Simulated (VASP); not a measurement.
Calculation: PBE GGA, VASP's PBE PAW potentials (set 64) (plane waves; VASP).

A VASP calculation is set up with these files.

**POSCAR**
```
Ta
1
   -1.6815715825     1.6815715825     1.6815715825
    1.6815715825    -1.6815715825     1.6815715825
    1.6815715825     1.6815715825    -1.6815715825
Ta
1
Direct
  0.0000000000   0.0000000000   0.0000000000
```

**KPOINTS**
```
K-points
0
G
14 14 14
```

INCAR:
```
SYSTEM  =  Ta
PREC  =  Accurate; ENCUT  =  400; LREAL  =  .False.
LASPH  =  .True.
EDIFF  =  1E-8; NELM  =  100; ALGO  =  Normal
LMAXMIX  =  6
ISMEAR  =  1; SIGMA  =  0.1
GGA  =  PE
IBRION  =  1; NSW  =  30; ISIF  =  2
EDIFFG  =  -0.001
LWAVE  =  .False.; LCHARG  =  .False.
```

POTCAR, in this order: Ta_pv (PBE.64 set). Program: vasp_std.

What VASP printed:

**OSZICAR**
```
       N       E                     dE             d eps       ncg     rms          rms(c)
DAV:   1     0.395003875749E+02    0.39500E+02   -0.58481E+03  1880   0.958E+02
DAV:   2    -0.115218989521E+02   -0.51022E+02   -0.50226E+02  2244   0.221E+02
DAV:   3    -0.122977925964E+02   -0.77589E+00   -0.74647E+00  2278   0.267E+01
DAV:   4    -0.123037823271E+02   -0.59897E-02   -0.59854E-02  2166   0.184E+00
DAV:   5    -0.123038296406E+02   -0.47314E-04   -0.47312E-04  2166   0.124E-01    0.123E+01
DAV:   6    -0.119107155857E+02    0.39311E+00   -0.46608E-01  1940   0.815E+00    0.584E+00
DAV:   7    -0.118027593884E+02    0.10796E+00   -0.34671E-01  1964   0.662E+00    0.406E-01
DAV:   8    -0.118016647503E+02    0.10946E-02   -0.41040E-03  2004   0.761E-01    0.730E-02
DAV:   9    -0.118016513742E+02    0.13376E-04   -0.92592E-05  1995   0.123E-01    0.306E-02
DAV:  10    -0.118016450553E+02    0.63189E-05   -0.71492E-06  2069   0.364E-02    0.590E-03
DAV:  11    -0.118016452997E+02   -0.24444E-06   -0.58356E-07  1986   0.982E-03    0.415E-04
DAV:  12    -0.118016452432E+02    0.56528E-07   -0.49843E-09  1370   0.991E-04    0.314E-04
DAV:  13    -0.118016452582E+02   -0.15028E-07   -0.83520E-10   985   0.379E-04    0.203E-05
DAV:  14    -0.118016452605E+02   -0.22792E-08   -0.92611E-11   972   0.131E-04
   1 F= -.11801645E+02 E0= -.11801720E+02  d E =-.118016E+02
```

OUTCAR:
```
------------------------ aborting loop because EDIFF is reached ----------------------------------------
  FORCE on cell =-STRESS in cart. coord.  units (eV):
  Direction    XX          YY          ZZ          XY          YZ          ZX
  --------------------------------------------------------------------------------------
  Total       -0.8949028     -0.8949028     -0.8949028      0.0000000     -0.0000000      0.0000000
  in kB      -75.3842085    -75.3842085    -75.3842085      0.0000000     -0.0000000      0.0000000
  external PRESSURE =     -75.3842085 kB  Pullay stress =       0.0000000 kB
  volume of cell :       19.02
      direct lattice vectors                 reciprocal lattice vectors
    -1.681571582  1.681571582  1.681571582     0.000000000  0.297340895  0.297340895
     1.681571582 -1.681571582  1.681571582     0.297340895  0.000000000  0.297340895
     1.681571582  1.681571582 -1.681571582     0.297340895  0.297340895  0.000000000
 POSITION                                       TOTAL-FORCE (eV/Angst)
 -----------------------------------------------------------------------------------
      0.00000      0.00000      0.00000         0.000000     -0.000000      0.000000
 -----------------------------------------------------------------------------------
    total drift:                                0.000000     -0.000000      0.000000
  FREE ENERGIE OF THE ION-ELECTRON SYSTEM (eV)
  ---------------------------------------------------
  free  energy   TOTEN  =       -11.8016452605 eV

  energy  without entropy=      -11.8018706232  energy(sigma->0) =      -11.80172038

 reached required accuracy - stopping structural energy minimisation
```
(Selected blocks of OUTCAR.)

OUTCAR:
```
 val. band max:        5.0551434649   @ k =   0.1429   0.0714  -0.0000

 cond. band min:       5.1224053229   @ k =   0.0714   0.0714   0.0714


 Fermi energy:         5.0759543256

 k-point     1 :       0.0000    0.0000    0.0000
  band No.  band energies     occupation
      1     -28.2266      2.00000
      2     -28.2266      2.00000
      3     -28.2266      2.00000
      4      -2.6506      2.00000
      5       5.7871     -0.00000
      6       5.7871     -0.00000
      7       5.7871     -0.00000
      8       8.8700      0.00000
      9       8.8700      0.00000

 k-point     2 :       0.0714    0.0000    0.0000
  band No.  band energies     occupation
      1     -28.2787      2.00000
      2     -28.2429      2.00000
      3     -28.2267      2.00000
      4      -2.4375      2.00000
      5       5.6510     -0.00000
      6       5.7456     -0.00000
      7       5.9950     -0.00000
      8       8.6586      0.00000
      9       8.8719      0.00000

 k-point     3 :       0.1429    0.0000    0.0000
  band No.  band energies     occupation
      1     -28.4227      2.00000
      2     -28.2883      2.00000
      3     -28.2273      2.00000
      4      -1.8323      2.00000
      5       5.2938     -0.00863
      6       5.5522     -0.00000
      7       6.6079     -0.00000
      8       8.3090      0.00000
      9       8.8941      0.00000

 k-point     4 :       0.2143    0.0000    0.0000
  band No.  band energies     occupation
      1     -28.6250      2.00000
      2     -28.3533      2.00000
      3     -28.2282      2.00000
      4      -0.9464      2.00000
      5       4.8292      2.00268
      6       5.1759     -0.05005
      7       7.5931      0.00000
      8       8.2335      0.00000
      9       8.9737      0.00000

 k-point     5 :       0.2857    0.0000    0.0000
  band No.  band energies     occupation
      1     -28.8424      2.00000
      2     -28.4246      2.00000
      3     -28.2292      2.00000
...
```

Unless said otherwise, spin-orbit coupling is left out, though it shifts the bands of the heavy elements here.

The compound is Ta in the bcc structure. This cell is one point of a volume scan, at 1.04 of the reference volume. The start is the result of an earlier pass.
